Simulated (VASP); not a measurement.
Computed with r2SCAN meta-GGA, VASP's PBE PAW potentials (set 64) (plane waves; VASP 6.6.1).

VASP ran on this input.

POSCAR:
```
MgSe
1
    0.0000000000     2.7300000000     2.7300000000
    2.7300000000     0.0000000000     2.7300000000
    2.7300000000     2.7300000000     0.0000000000
Mg Se
1 1
Direct
  0.0000000000   0.0000000000   0.0000000000
  0.5000000000   0.5000000000   0.5000000000
```

File KPOINTS:
```
kpoints
0
gamma
 8 8 8
```

INCAR:
```
! general
SYSTEM  = MgSe
PREC    = Accurate
ENCUT   = 480
LREAL   = F   ! projection in real space or not
LASPH   = T   ! aspherical one-centre terms

! electronic loop
EDIFF   = 1E-6   ! SCF stop (eV)
NELM    = 100   ! most electronic steps
ALGO    = Normal   ! blocked Davidson
LMAXMIX = 4
LMIXTAU = T

! smearing
ISMEAR  = 0   ! Gaussian
SIGMA   = 0.05   ! width (eV)

! functional
METAGGA = R2SCAN

! ions
IBRION  = 2   ! conjugate gradients
NSW     = 60   ! most ionic steps
ISIF    = 3
EDIFFG  = -0.01   ! ionic stop

! output
LWAVE   = F
LCHARG  = F
```

POTCAR, in this order: Mg Se (PBE.64 set). Program: vasp_std.

Output of the run:

OSZICAR:
```
       N       E                     dE             d eps       ncg     rms          rms(c)
DAV:   1     0.839250598915E+01    0.83925E+01   -0.36889E+03   488   0.789E+02
DAV:   2    -0.217025413529E+02   -0.30095E+02   -0.29443E+02   592   0.101E+02
DAV:   3    -0.227222561628E+02   -0.10197E+01   -0.10197E+01   568   0.259E+01
DAV:   4    -0.227255662855E+02   -0.33101E-02   -0.33101E-02   688   0.169E+00
DAV:   5    -0.227255697649E+02   -0.34794E-05   -0.34794E-05   608   0.457E-02    0.340E+00
DAV:   6    -0.213452133093E+02    0.13804E+01   -0.10051E+00   544   0.688E+00    0.253E+00
DAV:   7    -0.211592184984E+02    0.18599E+00   -0.43448E-01   464   0.364E+00    0.776E-01
DAV:   8    -0.213300454745E+02   -0.17083E+00   -0.24843E-01   536   0.414E+00    0.647E-01
DAV:   9    -0.213181987391E+02    0.11847E-01   -0.51967E-02   488   0.221E+00    0.158E-01
DAV:  10    -0.213173254834E+02    0.87326E-03   -0.18828E-04   712   0.152E-01    0.163E-01
DAV:  11    -0.213738450120E+02   -0.56520E-01   -0.20079E-02   496   0.132E+00    0.136E-01
DAV:  12    -0.213782806583E+02   -0.44356E-02   -0.42691E-03   568   0.830E-01    0.120E-01
DAV:  13    -0.213794748498E+02   -0.11942E-02   -0.87175E-04   464   0.251E-01    0.164E-01
DAV:  14    -0.213794615680E+02    0.13282E-04   -0.46554E-04   472   0.178E-01    0.162E-01
DAV:  15    -0.213795124739E+02   -0.50906E-04   -0.20882E-05   552   0.517E-02    0.155E-01
DAV:  16    -0.213795143002E+02   -0.18263E-05   -0.59584E-07   544   0.116E-02    0.148E-01
DAV:  17    -0.213795484163E+02   -0.34116E-04   -0.13245E-05   480   0.524E-02    0.117E-01
DAV:  18    -0.213795497261E+02   -0.13099E-05   -0.21989E-06   480   0.213E-02    0.107E-01
DAV:  19    -0.213795662089E+02   -0.16483E-04   -0.87110E-06   496   0.432E-02    0.729E-02
DAV:  20    -0.213795659526E+02    0.25622E-06   -0.13551E-05   504   0.449E-02    0.334E-02
DAV:  21    -0.213795664029E+02   -0.45027E-06   -0.36407E-06   512   0.232E-02
   1 F= -.21379566E+02 E0= -.21379566E+02  d E =-.213796E+02
       N       E                     dE             d eps       ncg     rms          rms(c)
DAV:   1    -0.213796823609E+02   -0.11641E-03   -0.20536E-03   544   0.282E-01    0.607E-02
DAV:   2    -0.213796118450E+02    0.70516E-04   -0.16162E-04   536   0.825E-02    0.237E-02
DAV:   3    -0.213796115815E+02    0.26345E-06   -0.58412E-05   504   0.518E-02    0.122E-02
DAV:   4    -0.213796046399E+02    0.69417E-05   -0.85214E-07   536   0.120E-02    0.987E-03
DAV:   5    -0.213796199131E+02   -0.15273E-04   -0.14500E-06   472   0.183E-02    0.110E-03
DAV:   6    -0.213796009108E+02    0.19002E-04   -0.13898E-06   480   0.185E-02    0.533E-04
DAV:   7    -0.213796080465E+02   -0.71356E-05   -0.39206E-07   256   0.802E-03    0.380E-04
DAV:   8    -0.213796051882E+02    0.28583E-05   -0.36521E-08   256   0.238E-03    0.248E-04
DAV:   9    -0.213796046864E+02    0.50184E-06   -0.19654E-08   256   0.178E-03
   2 F= -.21379605E+02 E0= -.21379605E+02  d E =-.382835E-04
```

OUTCAR:
```
------------------------ aborting loop because EDIFF is reached ----------------------------------------
  FORCE on cell =-STRESS in cart. coord.  units (eV):
  Direction    XX          YY          ZZ          XY          YZ          ZX
  --------------------------------------------------------------------------------------
  Total        0.0041218      0.0041218      0.0041218      0.0000000      0.0000000     -0.0000000
  in kB        0.1619549      0.1619549      0.1619549      0.0000000      0.0000000     -0.0000000
  external PRESSURE =       0.1619549 kB  Pullay stress =       0.0000000 kB
  volume of cell :       40.78
      direct lattice vectors                 reciprocal lattice vectors
     0.000000000  2.731861886  2.731861886    -0.183025358  0.183025358  0.183025358
     2.731861886 -0.000000000  2.731861886     0.183025358 -0.183025358  0.183025358
     2.731861886  2.731861886  0.000000000     0.183025358  0.183025358 -0.183025358
 POSITION                                       TOTAL-FORCE (eV/Angst)
 -----------------------------------------------------------------------------------
      0.00000      2.73186      2.73186        -0.000000      0.000000      0.000000
      2.73186      2.73186      2.73186         0.000000     -0.000000     -0.000000
 -----------------------------------------------------------------------------------
    total drift:                                0.000000      0.000000      0.000000
  FREE ENERGIE OF THE ION-ELECTRON SYSTEM (eV)
  ---------------------------------------------------
  free  energy   TOTEN  =       -21.3796046864 eV

  energy  without entropy=      -21.3796046864  energy(sigma->0) =      -21.37960469

 reached required accuracy - stopping structural energy minimisation
```
(Selected blocks of OUTCAR.)

### CONTCAR
```
MgSe
   1.00000000000000
     0.0000000000000000    2.7318618858695736    2.7318618858695736
     2.7318618858695736   -0.0000000000000000    2.7318618858695736
     2.7318618858695736    2.7318618858695736    0.0000000000000000
  Mg              Se
     1     1
Direct
     1.0000000000000000    0.0000000000000000    0.0000000000000000
     0.5000000000000000    0.5000000000000000    0.5000000000000000
```

The compound is MgSe in the rock salt structure. This run relaxes it. Symmetry was kept, so distortions that lower it aren't found.
